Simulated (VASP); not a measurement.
These are PBE GGA, VASP's PBE PAW potentials (set 64) (plane waves; VASP) values and carry that method's errors.

VASP ran on this input.

### POSCAR
```
Rh, (111) planes slid
1
    2.6870060000     0.0000000000     0.0000000000
   -1.3435030000     2.3270150000     0.0000000000
    1.0076270000     0.5817540000    19.7453790000
Rh
9
Direct
 -0.0000500000  -0.0000250000   0.0001000000
  0.6110610000   0.3055310000   0.1112110000
  0.2221720000   0.6110860000   0.2223220000
  0.8332830000  -0.0833580000   0.3334330000
  0.4443940000   0.2221970000   0.4445440000
  0.0555060000   0.5277530000   0.5556560000
  0.6666170000  -0.1666920000   0.6667670000
  0.2777280000   0.1388640000   0.7778780000
 -0.1111610000   0.4444190000   0.8889890000
```

INCAR:
```
# general
SYSTEM  = Rh, (111) planes slid
PREC    = Normal
ENCUT   = 400
LREAL   = Auto
LASPH   = .TRUE.
SYMPREC = 1E-4

# electronic loop
EDIFF   = 1E-5
NELM    = 100
NELMIN  = 4
ALGO    = Normal
LMAXMIX = 4

# smearing
ISMEAR  = 1
SIGMA   = 0.1

# functional
GGA     = PE

# ions
IBRION  = 2
NSW     = 0
ISIF    = 2
EDIFFG  = -0.03

# output
LWAVE   = .TRUE.
LCHARG  = .FALSE.
```

KPOINTS:
```
Automatic mesh
0
Gamma
14 14 2
0 0 0
```

POTCAR, in this order: Rh_pv (PBE.64 set). Program: vasp_std.

The run wrote:

File OSZICAR:
```
       N       E                     dE             d eps       ncg     rms          rms(c)
DAV:   1     0.168687124516E+04    0.16869E+04   -0.70566E+04 19292   0.162E+03
DAV:   2     0.502905726467E+01   -0.16818E+04   -0.16325E+04 19307   0.559E+02
DAV:   3    -0.678520393028E+02   -0.72881E+02   -0.67772E+02 20003   0.120E+02
DAV:   4    -0.694801371916E+02   -0.16281E+01   -0.16119E+01 19303   0.161E+01
DAV:   5    -0.695208295414E+02   -0.40692E-01   -0.34136E-01 19841   0.202E+00    0.307E+01
DAV:   6    -0.654176484724E+02    0.41032E+01   -0.14833E+01 18956   0.197E+01    0.118E+01
DAV:   7    -0.111862069761E+03   -0.46444E+02   -0.89260E+01 24188   0.827E+01    0.537E+01
DAV:   8    -0.682858725496E+02    0.43576E+02   -0.47168E+01 23254   0.273E+01    0.201E+01
DAV:   9    -0.656868977097E+02    0.25990E+01   -0.73733E+00 19101   0.141E+01    0.881E+00
DAV:  10    -0.657604659647E+02   -0.73568E-01   -0.56536E+00 20210   0.119E+01    0.923E+00
DAV:  11    -0.653590973954E+02    0.40137E+00   -0.10311E+00 19754   0.623E+00    0.513E+00
DAV:  12    -0.651632054285E+02    0.19589E+00   -0.34780E-01 19515   0.449E+00    0.289E+00
DAV:  13    -0.651092573778E+02    0.53948E-01   -0.94346E-02 19621   0.178E+00    0.143E+00
DAV:  14    -0.651043335125E+02    0.49239E-02   -0.75940E-03 19878   0.577E-01    0.119E+00
DAV:  15    -0.650956483329E+02    0.86852E-02   -0.20215E-02 20059   0.857E-01    0.529E-01
DAV:  16    -0.650949902899E+02    0.65804E-03   -0.59275E-03 19758   0.453E-01    0.198E-01
DAV:  17    -0.650950321377E+02   -0.41848E-04   -0.29838E-04 19027   0.997E-02    0.141E-01
DAV:  18    -0.650949480580E+02    0.84080E-04   -0.79578E-05 11325   0.514E-02    0.910E-02
DAV:  19    -0.650949082732E+02    0.39785E-04   -0.42861E-05 10817   0.360E-02    0.570E-02
DAV:  20    -0.650948875763E+02    0.20697E-04   -0.34728E-05 10399   0.342E-02    0.239E-02
DAV:  21    -0.650948841973E+02    0.33790E-05   -0.65568E-06  9424   0.126E-02
   1 F= -.65094884E+02 E0= -.65094605E+02  d E =-.836396E-03
```

### OUTCAR
```
------------------------ aborting loop because EDIFF is reached ----------------------------------------
  FORCE on cell =-STRESS in cart. coord.  units (eV):
  Direction    XX          YY          ZZ          XY          YZ          ZX
  --------------------------------------------------------------------------------------
  Total        4.1958903      4.3801784      4.5108161     -0.1595996      0.1460692      0.2530009
  in kB       54.4504424     56.8419658     58.5372626     -2.0711387      1.8955536      3.2832154
  external PRESSURE =      56.6098903 kB  Pullay stress =       0.0000000 kB
  volume of cell :      123.46
      direct lattice vectors                 reciprocal lattice vectors
     2.687006000  0.000000000  0.000000000     0.372161432  0.214867545 -0.025322379
    -1.343503000  2.327015000  0.000000000     0.000000000  0.429735090 -0.012661196
     1.007627000  0.581754000 19.745379000     0.000000000  0.000000000  0.050644761
 POSITION                                       TOTAL-FORCE (eV/Angst)
 -----------------------------------------------------------------------------------
      1.34350      2.32702      0.00197         0.311685      0.179952      0.448748
      1.34350      0.77567      2.19590        -0.056941     -0.032875      0.026680
     -0.00000      1.55134      4.38983        -0.011381     -0.006571     -0.038505
      1.34350      2.32702      6.58376         0.000929      0.000536     -0.013955
      1.34350      0.77567      8.77769         0.000000     -0.000000      0.000000
      0.00000      1.55134     10.97164        -0.000929     -0.000536      0.013955
      1.34350      2.32701     13.16557         0.011381      0.006571      0.038505
      1.34350      0.77567     15.35950         0.056941      0.032875     -0.026680
      2.68701      1.55134     17.55342        -0.311685     -0.179952     -0.448748
 -----------------------------------------------------------------------------------
    total drift:                                0.002523      0.001438      0.006718
  FREE ENERGIE OF THE ION-ELECTRON SYSTEM (eV)
  ---------------------------------------------------
  free  energy   TOTEN  =       -65.0948841973 eV

  energy  without entropy=      -65.0940478012  energy(sigma->0) =      -65.09460540
```
(Selected blocks of OUTCAR.)

The cell is a supercell, built from Rh (fcc).
